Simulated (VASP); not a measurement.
Level of theory: HSE06 screened hybrid, VASP's PBE PAW potentials (set 64) (plane waves; VASP).

VASP ran on this input.

POSCAR:
```
In31P31
1
   11.9995217332     0.0000000000     0.0000000000
    0.0000000000    11.9995217332     0.0000000000
    0.0000000000     0.0000000000    11.9995217332
In P
31 31
Direct
  0.5001085781   0.0011903019   0.0008498389
  0.7485377239   0.2512844077   0.9984702131
  0.7486809985   0.9984991347   0.2513704818
  0.0003992910   0.9995333614   0.9994476991
  0.2512908359   0.2508299893   0.0007055765
  0.5000430578   0.4998725508   0.9985590418
  0.7491310797   0.7487288595   0.0007268556
  0.2512880209   0.0008221569   0.2509130747
  0.5049399187   0.2556519027   0.2557005687
  0.7442935567   0.4950687711   0.2556747265
  0.5000359655   0.9986369715   0.4999475105
  0.7443585414   0.2557569431   0.4949989507
  0.7490020045   0.0008815112   0.7486865893
  0.9989512113   0.4998138023   0.0009616259
  0.2512012173   0.7487109910   0.9989463837
  0.0015105814   0.2513413690   0.2512634049
  0.2547287733   0.5085753438   0.2562299524
  0.4915957755   0.7453279316   0.2562489092
  0.9990128770   0.0011325815   0.4998320558
  0.2547014302   0.2566731051   0.5084824430
  0.7432927808   0.7453756296   0.5087815840
  0.2513250210   0.9989961525   0.7485828928
  0.4913736624   0.2568193447   0.7449883174
  0.7433450448   0.5088221134   0.7453254029
  0.9990950535   0.7486290912   0.2510683228
  0.0013201597   0.4998953660   0.4998632133
  0.2564074118   0.7436159585   0.4927428836
  0.9990520606   0.2510114061   0.7486734125
  0.2563190987   0.4930246734   0.7435109260
  0.5067177229   0.7438554501   0.7438755731
  0.0010265778   0.7486492972   0.7485888787
  0.6256312669   0.1273192413   0.1273415945
  0.8726876386   0.3743137104   0.1271401994
  0.8728387681   0.1272727422   0.3743396791
  0.1255849169   0.1254591871   0.1253705484
  0.3764265877   0.3774278272   0.1285937654
  0.6225715434   0.6235686650   0.1285035363
  0.8745016453   0.8744187352   0.1254241167
  0.3763495466   0.1286669515   0.3775399505
  0.8711408534   0.6236490399   0.3776618988
  0.6224967365   0.1287381484   0.6234841220
  0.8712191421   0.3776447561   0.6236583014
  0.8744585177   0.1254812638   0.8744386522
  0.1244101325   0.6247078179   0.1249803858
  0.3753292351   0.8754843928   0.1247660194
  0.1271859155   0.3753501134   0.3751874892
  0.3882443053   0.6119463206   0.3861652257
  0.6246789602   0.8728389202   0.3752707757
  0.1245861065   0.1251775052   0.6246130454
  0.3881750667   0.3871161705   0.6113190803
  0.6129394857   0.6120328155   0.6120194524
  0.8750004220   0.8755258791   0.6246678348
  0.3755208684   0.1252567285   0.8749718958
  0.6246718679   0.3753286355   0.8727633343
  0.8751636310   0.6246851171   0.8752822286
  0.1245866293   0.8754089154   0.3757589030
  0.1272288207   0.6245532191   0.6243484365
  0.3753748999   0.8727971784   0.6244226028
  0.1246300677   0.3757849621   0.8752592505
  0.3753443053   0.6244678842   0.8728503889
  0.6241745660   0.8754624609   0.8753664667
  0.1255755187   0.8744692264   0.8742585103
```

### KPOINTS
```
K-points
0
G
  1 1 1
```

### INCAR
```
# general
SYSTEM    =  In31P31
PREC      =  Normal
ENCUT     =  400
LREAL     =  Auto
LASPH     =  .True.
ISYM      =  0
NELECT    =  250.0

# electronic loop
EDIFF     =  1E-5   # SCF stop (eV)
NELM      =  50
NELMIN    =  4
ALGO      =  Normal
LMAXMIX   =  4

# smearing
ISMEAR    =  0
SIGMA     =  0.05   # width (eV)

# functional
GGA       =  PE   # PBE
LHFCALC   =  .True.
AEXX      =  0.25
HFSCREEN  =  0.2   # 1/Angstrom
PRECFOCK  =  Fast

# ions
ISIF      =  0

# output
LWAVE     =  .False.
LCHARG    =  .False.
```

POTCAR, in this order: In P (PBE.64 set). Program: vasp_gam. Read from the step before: WAVECAR.

What VASP printed:

File OSZICAR:
```
       N       E                     dE             d eps       ncg     rms          rms(c)
DAV:   1    -0.294891931139E+03   -0.29489E+03   -0.14248E+01   318   0.699E+00    0.119E+01
DAV:   2    -0.295054171060E+03   -0.16224E+00   -0.81651E-01   366   0.154E+00    0.821E+00
DAV:   3    -0.295016001683E+03    0.38169E-01   -0.39842E-02   369   0.367E-01    0.484E+00
DAV:   4    -0.294998860136E+03    0.17142E-01   -0.13664E-02   375   0.182E-01    0.268E+00
DAV:   5    -0.294992758089E+03    0.61020E-02   -0.40860E-03   357   0.946E-02    0.143E+00
DAV:   6    -0.294990464635E+03    0.22935E-02   -0.11084E-03   360   0.517E-02    0.758E-01
DAV:   7    -0.294989638949E+03    0.82569E-03   -0.38254E-04   369   0.312E-02    0.396E-01
DAV:   8    -0.294989349717E+03    0.28923E-03   -0.12680E-04   366   0.195E-02    0.202E-01
DAV:   9    -0.294989253508E+03    0.96209E-04   -0.49244E-05   306   0.129E-02    0.102E-01
DAV:  10    -0.294989225027E+03    0.28481E-04   -0.21913E-05   231   0.885E-03    0.483E-02
DAV:  11    -0.294989218219E+03    0.68085E-05   -0.93553E-06   198   0.565E-03
   1 F= -.29498922E+03 E0= -.29498922E+03  d E =-.937986E-14
```

OUTCAR:
```
------------------------ aborting loop because EDIFF is reached ----------------------------------------
  volume of cell :     1727.79
      direct lattice vectors                 reciprocal lattice vectors
    11.999521733  0.000000000  0.000000000     0.083336655  0.000000000  0.000000000
     0.000000000 11.999521733  0.000000000     0.000000000  0.083336655  0.000000000
     0.000000000  0.000000000 11.999521733     0.000000000  0.000000000  0.083336655
  FREE ENERGIE OF THE ION-ELECTRON SYSTEM (eV)
  ---------------------------------------------------
  free  energy   TOTEN  =      -294.9892182189 eV

  energy  without entropy=     -294.9892182189  energy(sigma->0) =     -294.98921822

  exchange ACFDT corr.  =         0.00000000  see jH, gK, PRB 81, 115126
```
(Selected blocks of OUTCAR.)

The cell is charged, with a uniform compensating background. The supercell is sampled at Γ alone, which is coarse: total energies, pressure and levels can be off, energies of defects by several tenths of an eV.

The cell is a supercell with a defect, built from InP (zinc blende): vac_In-vac_P, charge -2. The cell's shape comes from a PBE relaxation. The run is not spin-polarised, so no state with unpaired spins was tried.
